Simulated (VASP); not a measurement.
SrF2 (fluorite): the lattice constant a from VASP (plane waves, PAW) at several levels of theory. Static lattice.

| level | lattice constant a (Å) |
|---|---|
| LDA | 5.682 |
| PBE | 5.872 |
| PBEsol | 5.775 |
| SCAN | 5.789 |
| r2SCAN | 5.804 |

The cell of the LDA run:

```yaml
crystal:
  lattice:
    - [0.00000, 2.84122, 2.84122]
    - [2.84122, 0.00000, 2.84122]
    - [2.84122, 2.84122, 0.00000]
  atoms:
    - { symbol: Sr, position: [0.00000, 0.00000, 0.00000] }
    - { symbol: F, position: [0.25000, 0.25000, 0.25000] }
    - { symbol: F, position: [0.75000, 0.75000, 0.75000] }
```

Only levels that ran to the end are used. Left out are those held back, those with too coarse a band path, GW runs whose mesh misses a band edge, hybrids' fits of cells that aren't cubic and levels without matching references; a question may draw on a part of the rest.

The compound is SrF2 in the fluorite structure.
